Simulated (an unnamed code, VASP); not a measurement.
## BAs: VASP beside the unnamed code

Wanted: the spread between two codes on one cell, functional and k mesh. The cell is taken from a series of runs on this material, whose earlier steps may have relaxed, scaled, displaced or heated it; both programs get it as it stands. Other levels of theory on this material are compared in a session of their own.

Program: the unnamed code. Level of theory: plane waves, with VASP 6.6.1 beside it; PBE, spin-orbit coupling. Results are calculated unless marked as measured.

## Step 1: The starting structure

The cell holds 4 atoms: 2 B and 2 As. Cell: a = 3.372 Å, b = 3.372 Å, c = 30.500 Å, α = 90.0°, β = 90.0°, γ = 120.0°. Vacuum lies along c.

Coordinates:

```xyz
4
Lattice="3.3724 0.0000 0.0000 -1.6862 2.9206 0.0000 0.0000 0.0000 30.5000" Properties=species:S:1:pos:R:3
B     0.0000    1.9471   13.4260
B     0.0000    1.9471   17.0740
As    1.6862    0.9735   13.4280
As    3.3724    0.0000   17.0720
```

## Step 2: VASP: single point, PBE, spin-orbit coupling

A single point takes one fixed geometry, so differences don't come from the geometry; what else differs is listed under the comparison.

Lines of VASP's logs that name or quote its potential files are left out.

INCAR reads:

```
SYSTEM = BAs
PREC = Accurate
ENCUT = 420
EDIFF = 1E-06
NELM = 200
ISMEAR = -1
SIGMA = 0.02
LREAL = .FALSE.
ALGO = Normal
GGA = PE
LNONCOLLINEAR = .TRUE.
MAGMOM = 0 0 0 0 0 0 0 0 0 0 0 0
NBANDS = 28
GGA_COMPAT = .FALSE.
LASPH = .TRUE.
LSORBIT = .TRUE.
LORBIT = 11
LWAVE = .FALSE.
LCHARG = .FALSE.
ISIF = 2
LDIPOL = .TRUE.
IDIPOL = 3
DIPOL = 0.5 0.5 0.5
LVHAR = .TRUE.
EFERMI = MIDGAP
NELMDL = -8
KPAR = 2
```

POSCAR reads:

```
BAs
1.0
    3.3724150749      0.0000000000      0.0000000000
   -1.6862075375      2.9205971270      0.0000000000
    0.0000000000      0.0000000000     30.5000000000
B As
2 2
Direct
    0.3333333333      0.6666666667      0.4401952518
    0.3333333333      0.6666666667      0.5598047482
    0.6666666666      0.3333333334      0.4402614248
    1.0000000000      0.0000000000      0.5597385752
```

KPOINTS reads:

```
Automatic mesh
0
Gamma
6 6 1
0 0 0
```

Potentials, in the order of the species: B and As (PBE family, release 64).

Started as:

```bash
$ mpirun -np 2 vasp_ncl
```

Numbers of over 12 decimals in the logs are rounded to 6 here.

Log:

```text
[banner, memory and clock lines left out]
running    2 mpi-ranks, on    1 nodes
 distrk:  each k-point on    1 cores,    2 groups
 distr:  one band on    1 cores,    1 groups

 POSCAR found type information on POSCAR B As
 POSCAR found :  2 types and       4 ions
 LDA part: xc-table for (Slater+PW92), standard interpolation
 POSCAR, INCAR and KPOINTS ok, starting setup
 FFT: planning ... GRIDC
 FFT: planning ... GRID_SOFT
 FFT: planning ... GRID
 WAVECAR not read
 entering main loop
       N       E                     dE             d eps       ncg     rms          rms(c)
DAV:   1     0.996882475603E+02    0.99688E+02   -0.42901E+03   416   0.664E+02
DAV:   2    -0.926248289627E+01   -0.10895E+03   -0.10155E+03   608   0.145E+02
DAV:   3    -0.222302435355E+02   -0.12968E+02   -0.12845E+02   524   0.580E+01
DAV:   4    -0.225790426060E+02   -0.34880E+00   -0.34761E+00   524   0.112E+01
DAV:   5    -0.225895900223E+02   -0.10547E-01   -0.10534E-01   524   0.182E+00
DAV:   6    -0.225899767620E+02   -0.38674E-03   -0.38664E-03   540   0.354E-01
DAV:   7    -0.225899921064E+02   -0.15344E-04   -0.15343E-04   548   0.635E-02
DAV:   8    -0.225899928464E+02   -0.74003E-06   -0.74006E-06   476   0.129E-02    0.697E+00
DAV:   9    -0.213969388160E+02    0.11931E+01   -0.21771E+00   452   0.829E+00    0.356E+00
DAV:  10    -0.212715335135E+02    0.12541E+00   -0.35337E-01   520   0.324E+00    0.144E+00
DAV:  11    -0.212371850009E+02    0.34349E-01   -0.63595E-02   476   0.136E+00    0.295E-01
DAV:  12    -0.212358605031E+02    0.13245E-02   -0.40273E-03   508   0.350E-01    0.125E-01
DAV:  13    -0.212350941123E+02    0.76639E-03   -0.51684E-04   504   0.126E-01    0.676E-02
DAV:  14    -0.212345039375E+02    0.59017E-03   -0.29443E-04   488   0.951E-02    0.443E-02
[...]
DAV:  20    -0.212353467137E+02   -0.59531E-04   -0.24529E-06   440   0.735E-03    0.184E-03
DAV:  21    -0.212353720179E+02   -0.25304E-04   -0.20978E-06   404   0.455E-03    0.310E-03
DAV:  22    -0.212353850378E+02   -0.13020E-04   -0.28879E-07   368   0.238E-03    0.165E-03
DAV:  23    -0.212354027300E+02   -0.17692E-04   -0.82025E-07   376   0.322E-03    0.103E-03
DAV:  24    -0.212354103677E+02   -0.76376E-05   -0.22217E-07   356   0.150E-03    0.132E-03
DAV:  25    -0.212354137324E+02   -0.33647E-05   -0.55996E-08   320   0.905E-04    0.485E-04
DAV:  26    -0.212354159973E+02   -0.22649E-05   -0.42670E-08   308   0.896E-04    0.382E-04
DAV:  27    -0.212354165925E+02   -0.59515E-06   -0.55643E-09   316   0.371E-04
   1 F= -.21235417E+02 E0= -.21235378E+02  d E =-.772229E-04  mag=    -0.0000     0.0000    -0.0000
```

Parts of OUTCAR (step 2):

```text
ion  position               nearest neighbor table
   1  0.333  0.667  0.440-   3 1.95   3 1.95   3 1.95
   2  0.333  0.667  0.560-   4 1.95   4 1.95   4 1.95
   3  0.667  0.333  0.440-   1 1.95   1 1.95   1 1.95
   4  0.000  0.000  0.560-   2 1.95   2 1.95   2 1.95

  LATTYP: Found a hexagonal cell.
 ALAT       =     3.3724150749
 C/A-ratio  =     9.0439638427

 Subroutine GETGRP returns: Found 12 space group operations
 (whereof  6 operations were pure point group operations)

The static configuration has the point symmetry C_3v.
 The point group associated with its full space group is D_3d.

 Found      7 irreducible k-points:

   k-points           NKPTS =      7   k-points in BZ     NKDIM =      7   number of bands    NBANDS=     28

   dimension x,y,z NGX =    24 NGY =   24 NGZ =  210
   dimension x,y,z NGXF=    48 NGYF=   48 NGZF=  420

   ENCUT  =  420.0 eV  30.87 Ry    5.56 a.u.   5.64  5.64 50.97*2*pi/ulx,y,z

   NELECT =      16.0000    total number of electrons

 k-points in reciprocal lattice and weights: Automatic mesh
   0.00000000  0.00000000  0.00000000       0.028
   0.16666667 -0.00000000  0.00000000       0.167
   0.33333333  0.00000000  0.00000000       0.167
   0.50000000  0.00000000  0.00000000       0.083
   0.16666667  0.16666667  0.00000000       0.167
   0.33333333  0.16666667  0.00000000       0.333
   0.33333333  0.33333333  0.00000000       0.056

 dipolmoment           0.000000      0.000000     -0.000000 electrons x Angstroem

 average (electrostatic) potential at core
       1 -36.1172       2 -36.1172       3 -57.5186       4 -57.5186

 E-fermi :  -2.9032

 k-point     1 :       0.0000    0.0000    0.0000
  band No.  band energies     occupation
    ...
     12      -4.5649      1.00000
     13      -4.4636      1.00000
     14      -4.4636      1.00000
     15      -4.4209      1.00000
     16      -4.4209      1.00000
     17       0.6924      0.00000
     18       0.6924      0.00000
     19       0.8994      0.00000
     20       0.8994      0.00000
     21       0.9284      0.00000
    ...

 k-point     2 :       0.1667   -0.0000    0.0000
  band No.  band energies     occupation
    ...
     12      -5.8287      1.00000
     13      -5.2544      1.00000
     14      -5.2544      1.00000
     15      -5.1711      1.00000
     16      -5.1711      1.00000
     17       0.5892      0.00000
     18       0.5892      0.00000
     19       0.8166      0.00000
     20       0.8166      0.00000
     21       1.2356      0.00000
    ...

 k-point     3 :       0.3333    0.0000    0.0000
  band No.  band energies     occupation
    ...
     12      -6.1619      1.00000
     13      -5.8606      1.00000
     14      -5.8606      1.00000
     15      -4.6715      1.00000
     16      -4.6715      1.00000
     17      -0.3065      0.00000
     18      -0.3065      0.00000
     19      -0.1789      0.00000
     20      -0.1789      0.00000
     21       0.0906      0.00000
    ...

  Total        1.1828765      1.1828765      0.5908944     -0.0000000      0.0000000     -0.0000000
  in kB        6.3086652      6.3086652      3.1514321     -0.0000000      0.0000000     -0.0000000
  external PRESSURE =       5.2562542 kB  Pullay stress =       0.0000000 kB

  energy-cutoff  :      420.00
  volume of cell :      300.41
      direct lattice vectors                 reciprocal lattice vectors
     3.372415075  0.000000000  0.000000000     0.296523405  0.171197868  0.000000000
    -1.686207538  2.920597127  0.000000000     0.000000000  0.342395735  0.000000000
     0.000000000  0.000000000 30.500000000     0.000000000  0.000000000  0.032786885

 POSITION                                       TOTAL-FORCE (eV/Angst)
 -----------------------------------------------------------------------------------
     -0.00000      1.94706     13.42596        -0.000000      0.000000     -0.066353
     -0.00000      1.94706     17.07404         0.000000     -0.000000      0.066353
      1.68621      0.97353     13.42797         0.000000      0.000000     -0.098681
      0.00000      0.00000     17.07203        -0.000000      0.000000      0.098681
 -----------------------------------------------------------------------------------
    total drift:                                0.000000     -0.000000      0.000000

  FREE ENERGIE OF THE ION-ELECTRON SYSTEM (eV)
  ---------------------------------------------------
  free  energy   TOTEN  =       -21.2354165925 eV

  energy  without entropy=      -21.2353393695  energy(sigma->0) =      -21.23537798

 vacuum level on the upper side and lower side of the slab         1.941         1.941

 Spin-Orbit-Coupling matrix elements
 Ion:    1  E_soc:     -0.0000271
 Ion:    2  E_soc:     -0.0000271
 Ion:    3  E_soc:     -0.0216551
 Ion:    4  E_soc:     -0.0216551

 total charge
# of ion       s       p       d       tot
------------------------------------------
    1        0.684   1.162   0.000   1.846
    2        0.684   1.162   0.000   1.846
    3        1.165   1.723   0.072   2.960
    4        1.165   1.723   0.072   2.960
--------------------------------------------------
tot          3.699   5.769   0.144   9.612

 magnetization (x)
# of ion       s       p       d       tot
------------------------------------------
    1        0.000   0.000   0.000   0.000
    2        0.000   0.000   0.000   0.000
    3        0.000   0.000   0.000   0.000
    4        0.000   0.000  -0.000   0.000
--------------------------------------------------
tot          0.000   0.000  -0.000   0.000

 magnetization (y)
# of ion       s       p       d       tot
------------------------------------------
    1       -0.000   0.000   0.000  -0.000
    2       -0.000  -0.000   0.000  -0.000
    3        0.000   0.000  -0.000   0.000
    4        0.000   0.000  -0.000   0.000
--------------------------------------------------
tot          0.000   0.000  -0.000   0.000

 magnetization (z)
# of ion       s       p       d       tot
------------------------------------------
    1        0.000   0.000   0.000   0.000
    2       -0.000   0.000   0.000  -0.000
    3        0.000   0.000  -0.000  -0.000
    4        0.000   0.000  -0.000  -0.000
--------------------------------------------------
tot          0.000   0.000  -0.000   0.000

[... 3 further parts left out ...]
```

## Step 3: unnamed code: single point, PBE, spin-orbit coupling

The unnamed code runs on its PAW fully relativistic soft_1 files.

The same cell, functional, mesh and smearing now go to the unnamed code, which takes its cutoff from its data sets.

input.yaml reads:

```yaml
crystal:
  lattice:
    - [3.3724150749, 0.0, 0.0]
    - [-1.6862075375, 2.920597127, 0.0]
    - [0.0, 0.0, 30.5]
  atoms:
    - { symbol: B, position: [0.3333333333, 0.6666666667, 0.4401952518] }
    - { symbol: As, position: [0.6666666667, 0.3333333333, 0.4402614248] }
    - { symbol: B, position: [0.3333333333, 0.6666666667, 0.5598047482] }
    - { symbol: As, position: [0.0, 0.0, 0.5597385752] }
  periodic: [true, true, false]
kpoints:
  mp_grid: { grid: [6, 6, 1] }
  band_path:
    path: [[0.0, 0.0, 0.0], [0.5, 0.0, 0.0], [0.3333333333, 0.3333333333, 0.0]]
    npoints: 1
hamiltonian:
  xc: pbe
  pseudopotentials: { kind: paw_fr, paw: { folder: soft_1 } }
scf:
  occupations: { method: fermi_dirac, width: 0.02 }
  n_extra_bands: 10
magnetization:
  noncollinear: true
  spin_orbit: true
output:
  eigenvalues: true
  write_density: true
  write_potential: true
  elf: true
  volumetric_format: npy
```

Started as:

```bash
$ dft run input.yaml --threads 4 --pin off --max-ram 17510MiB --backend cpu --events-out ev --progress --plain --runs-dir out
```

Log:

```text
scf.n_extra_bands = 10 over 36 filled bands (N_el = 36.0): the run solves 46 bands
Engine: dft, aarch64-unknown-linux-gnu
Pseudopotentials: kind: paw_fr
Pseudopotential: B, paw, valence charge 3, recommended cutoff 420 eV (normal), soft_1/B.paw
Pseudopotential: As, paw, valence charge 15, recommended cutoff 420 eV (normal), soft_1/As.paw
Functional definition: PBE
  parameter kappa = 0.804
  parameter beta = 0.066725
  exchange = pbe_x(kappa = kappa, mu = beta*pi^2/3)
  correlation = pbe_c(beta = beta)
non-collinear run that drives no moment, with spin-orbit: no starting moment large enough to seed its density (crystal.atoms[].spin), no starting occupations that ask for one, no magnetisation constraint and no magnetic field, so the semilocal B_xc is pinned to zero
Crystal: 4 atoms, lattice volume = 300.409 Å³
Basis set: ecut = 420 eV, 5897 PW (Γ)
Bands: 46, of which v1, the nominal top of the filled ones, is band 36 counted from 1 (35 counted from 0)
Symmetry: 12 space group operations + 12 with time reversal
Magnetic group: BNS 164.86 (UNI 1316), of the structure as read, at distance tolerance 6.7e-5 Å
k-points: 7 of 36
Projection manifold: j_resolved (fully-relativistic pseudo-atomic orbitals)
Non-local potential: B, projectors of the file, resolved by j, l = 0: 2, l = 1: 4, l = 2: 2
Non-local potential: As, projectors of the file, resolved by j, l = 0: 2, l = 1: 4, l = 2: 6, l = 3: 2
PAW form: soft (Blöchl's): semilocal exchange-correlation on the pseudo side does not see the compensation charge
PAW one-centre angular grid: B, 110 points (default); XC on 64 Gauss nodes
PAW one-centre angular grid: As, 590 points (default); XC on 96 Gauss nodes
Initial density: superposition of atomic densities (neutral atoms: chi_scale 0, normalization atom)
Initial wavefunctions: pseudopotential atomic-orbital guess
Functional: x = pbe(κ = 0.804, μ = 0.219515), c = pbe(β = 0.066725)
SCF iter   1: F=—  HF=-10024.152047 eV  |F-HF|=—  |Δ(HF+E_count)|=         —  Δρ=3.27e-2  dr2=4.39e0  dr2_m=0.00e0 (ungated)  ethr=3.10e-3  |M|=0.00e0 ∫|m|=0.00e0 μB  |m|>n=0.0e0 m-floor=0.0e0 τ_xc=0.0e0  β_m=1.00  ⟨swp⟩=18.1  Hψ=1266  notcnv=0
preconditioner: auto → LDOS  [metal: Δε(μ)=0.002 eV  Ē_g=10.394 eV  σ=0.020 eV  W_gap=0.02  n_scr=18 (ndim 8)  ℏωp=8.6 eV  f_vac=0.729  D(μ)=2.78/eV (n_scr^D=12)  β→1.0]
spin=Noncollinear: LDOS preconditioning applied to the charge; magnetization (m_x, m_y, m_z) channels mix plain (no charge-response kernel on spin).
SCF iter   2: F=—  HF=-10023.962664 eV  |F-HF|=—  |Δ(HF+E_count)|=   1.89e-1  Δρ=2.86e-2  dr2=3.54e0  dr2_m=0.00e0 (ungated)  ethr=3.10e-3  |M|=0.00e0 ∫|m|=0.00e0 μB  |m|>n=0.0e0 m-floor=0.0e0 τ_xc=0.0e0  β_m=0.44  ⟨swp⟩=5.7  Hψ=395  notcnv=0  defer=28
preconditioner: auto → Resta (q_TF=auto, 1.916 Å⁻¹)  ε∞=1.7  [insulator: Δε(μ)=1.326 eV  Ē_g=10.223 eV  σ=0.020 eV  W_gap=1.00  n_scr=18 (ndim 8)  ℏωp=8.6 eV  f_vac=0.738  D(μ)=0.00/eV (n_scr^D=0)  ε∞_Penn≈1.7  vacuum switching on, ρ_ref=7.6e-3 e/Å³  β→0.3]
spin=Noncollinear: Resta preconditioning applied to the charge; magnetization (m_x, m_y, m_z) channels mix plain (no charge-response kernel on spin).
SCF iter   3: F=—  HF=-10022.886624 eV  |F-HF|=—  |Δ(HF+E_count)|=    1.08e0  Δρ=6.90e-3  dr2=1.02e-1  dr2_m=0.00e0 (ungated)  ethr=3.10e-3  |M|=0.00e0 ∫|m|=0.00e0 μB  |m|>n=0.0e0 m-floor=0.0e0 τ_xc=0.0e0  β_m=0.72  ⟨swp⟩=3.9  Hψ=329  notcnv=0  defer=22
SCF iter   4: F=—  HF=-10022.892710 eV  |F-HF|=—  |Δ(HF+E_count)|=   6.09e-3  Δρ=2.59e-3  dr2=3.08e-2  dr2_m=0.00e0 (ungated)  ethr=2.85e-4  |M|=0.00e0 ∫|m|=0.00e0 μB  |m|>n=0.0e0 m-floor=0.0e0 τ_xc=0.0e0  β_m=0.66  ⟨swp⟩=3.7  Hψ=297  notcnv=0  defer=18
SCF iter   5: F=—  HF=-10022.884266 eV  |F-HF|=—  |Δ(HF+E_count)|=   8.44e-3  Δρ=6.10e-4  dr2=1.61e-3  dr2_m=0.00e0 (ungated)  ethr=8.55e-5  |M|=0.00e0 ∫|m|=0.00e0 μB  |m|>n=0.0e0 m-floor=0.0e0 τ_xc=0.0e0  β_m=0.77  ⟨swp⟩=3.6  Hψ=265  notcnv=0  defer=18
SCF iter   6: F=—  HF=-10022.883967 eV  |F-HF|=—  |Δ(HF+E_count)|=   2.99e-4  Δρ=1.47e-4  dr2=2.23e-4  dr2_m=0.00e0 (ungated)  ethr=4.47e-6  |M|=0.00e0 ∫|m|=0.00e0 μB  |m|>n=0.0e0 m-floor=0.0e0 τ_xc=0.0e0  β_m=0.71  ⟨swp⟩=3.4  Hψ=281  notcnv=0  defer=18
SCF iter   7: F=—  HF=-10022.883949 eV  |F-HF|=—  |Δ(HF+E_count)|=   1.84e-5  Δρ=6.21e-5  dr2=1.62e-5  dr2_m=0.00e0 (ungated)  ethr=6.20e-7  |M|=0.00e0 ∫|m|=0.00e0 μB  |m|>n=0.0e0 m-floor=0.0e0 τ_xc=0.0e0  β_m=0.72  ⟨swp⟩=3.0  Hψ=231  notcnv=0  defer=18
SCF iter   8: F=—  HF=-10022.883947 eV  |F-HF|=—  |Δ(HF+E_count)|=   1.46e-6  Δρ=9.85e-6  dr2=2.20e-7  dr2_m=0.00e0 (ungated)  ethr=4.49e-8  |M|=0.00e0 ∫|m|=0.00e0 μB  |m|>n=0.0e0 m-floor=0.0e0 τ_xc=0.0e0  β_m=0.86  ⟨swp⟩=2.9  Hψ=242  notcnv=0  defer=18
SCF iter   9: F=-10022.883947 eV  HF=-10022.883947 eV  |F-HF|=1.50e-8  |Δ(HF+E_count)|=   1.71e-7  Δρ=2.51e-6  dr2=2.45e-8  dr2_m=0.00e0 (ungated)  ethr=2.78e-10  |M|=0.00e0 ∫|m|=0.00e0 μB  |m|>n=0.0e0 m-floor=0.0e0 τ_xc=0.0e0  ⟨swp⟩=26.3  Hψ=978  notcnv=0
SCF 1 converged in 9 iterations: F = -10022.883947 eV  dr2 = 2.45e-8
  greatest PAW one-centre occupation: 0.999 electrons in one spin orbital (limit 2), on the As atom at site 3 (counted from 0), in its partial waves of l = 2
NSCF: frozen V_eff on 3 k-points
WARN: The output density's exchange-correlation potential varies sharply where the density is thin. Do not read a vacuum level from v_tot or v_xc, or from such a field of the output density. On a cell that repeats whose density bears no net charge and no dipole along the vacuum's axis use v_es (v_loc + v_h of the components); under efield.dipole_correction with no amplitude use v_es + v_field, which holds any externa [...]
SCF converged after 9 iterations
Magnetization: |M| = 0.0000 μB,  M = (+0.0000, +0.0000, +0.0000) μB
Absolute magnetization: 0.0000 μB (∫|m|)
  site 0: m = (+0.0000, +0.0000, +0.0000) μB, |m| = 0.0000 μB  (R = 0.80 Å)
  site 1: m = (+0.0000, +0.0000, +0.0000) μB, |m| = 0.0000 μB  (R = 0.80 Å)
  site 2: m = (+0.0000, +0.0000, +0.0000) μB, |m| = 0.0000 μB  (R = 0.80 Å)
  site 3: m = (+0.0000, +0.0000, +0.0000) μB, |m| = 0.0000 μB  (R = 0.80 Å)
Free energy (F): -10022.883947 eV
Harris-Foulkes:  -10022.883947 eV  (|F-HF|=1.50e-8)
Internal energy: -10022.883886 eV  (E = F + TS)
E sigma→0 (E₀):  -10022.883917 eV
Entropy (-TS):   -0.000061 eV (-0.015 meV/atom)
Fermi energy:    -4.846991 eV
--- Per-component energies (eV) ---
  E_band       = -984.418726
  E_kinetic    = 289.437734
  E_local      = -69730.161188  (includes V_loc(G=0)·N_el)
  E_nonlocal   = -767.526463
  E_hartree    = 34838.637280
  E_xc         = -203.835952
  E_vxc        = -221.231275  (∫ρ·V_xc dr)
  E_paw        = -4185.256021  (= ΣΔE_a)
  E_vpaw       = -232.202373  (= ΣTr[D̂ρ^β])
  E_aug_tail   = 0.000001  (compensation charges beyond the density's cutoff)
  E_ewald      = 29735.820722
  E_smearing   = -0.000061  (= −TS)
  E_closure    = 0.000000  (closes the sum)
  Σ components = -10022.883947   (vs F -10022.883947, Δ=0.00e0)
--- Band table (eV; the first three rows and the last of 7) ---
  k-point 0: bands = [... 32 lower, -6.4140, -6.4140, -6.3717, -6.3717, -1.2499 (-1.2500°), -1.2499 (-1.2500°), -1.0571 (-1.0573°), -1.0571 (-1.0573°), ... 6 higher]
  k-point 1: bands = [... 32 lower, -7.2043, -7.2043, -7.1215, -7.1215, -1.3559 (-1.3559°), -1.3559 (-1.3559°), -1.1297 (-1.1297°), -1.1297 (-1.1297°), ... 6 higher]
  k-point 2: bands = [... 32 lower, -7.8012, -7.8012, -6.6152, -6.6152, -2.2509, -2.2509, -2.1225, -2.1225, ... 6 higher]
  k-point 6: bands = [... 32 lower, -4.9880, -4.9880, -4.9867, -4.9867, -4.7205, -4.7205, -3.6622, -3.6622, ... 6 higher]
  ° read free of the cell's end (the report's vacuum.weakly_bound_levels)
```

The job ended after 12 s (4 threads of Arm Neoverse V1, shared host; peak memory 1.3 GiB).

Reading the cycles: dr2 is the Hartree energy of the density residual (eV), the measure of convergence; HF is the Harris–Foulkes estimate of the energy, which meets the free energy F at convergence.

## Step 4: Differences

Known differences besides the potentials themselves: spin-orbit coupling enters by fully relativistic files in the unnamed code and inside the spheres in VASP; the unnamed code cuts the interaction across the vacuum, VASP repeats the sheet with a dipole correction (LDIPOL); the data sets hold 36 valence electrons in the unnamed code (on its PAW fully relativistic soft_1 files) and 16 in VASP. Total energies have different zeros and are not compared.

The two programs side by side:

```tsv
quantity	unnamed code	VASP	difference
gap on the k mesh (eV)	0.266	0.255	+0.011
```

A gap on the mesh is an upper bound, since the band edges may lie between its points. Where the cell holds vacuum, a pressure given here is an average over it and none of the material.

## Step 5: Outcome

| Quantity | Value |
| --- | --- |
| difference in gap on the k mesh (single point, PBE, spin-orbit coupling) | 0.011 eV |

The difference in gap on the k mesh is 0.011 eV (single point, PBE, spin-orbit coupling), within the 0.08 eV picked in this series as the mark of a large difference. The data sets hold unlike numbers of valence electrons (36 in the unnamed code and 16 in VASP), so part of the differences may come from the potentials. 6 further pairs of this series are not shown here. How closely two codes agree says nothing of how well the functional describes the real material.

[Lines on the potential files, build, host, timing and source positions are cut from VASP's logs without a mark.]

[Logs are printed without paths, hosts, clocks, repeated set-up lines and the standing remarks that a program may print on its own settings, such as how far it seeks lower states.]

[Hosts, paths, dates, database ids (printed as entryN), source tags and the programs' standing remarks are cut or masked in the printed files.]

[VASP runs that did not converge can be left out without a line of their own.]
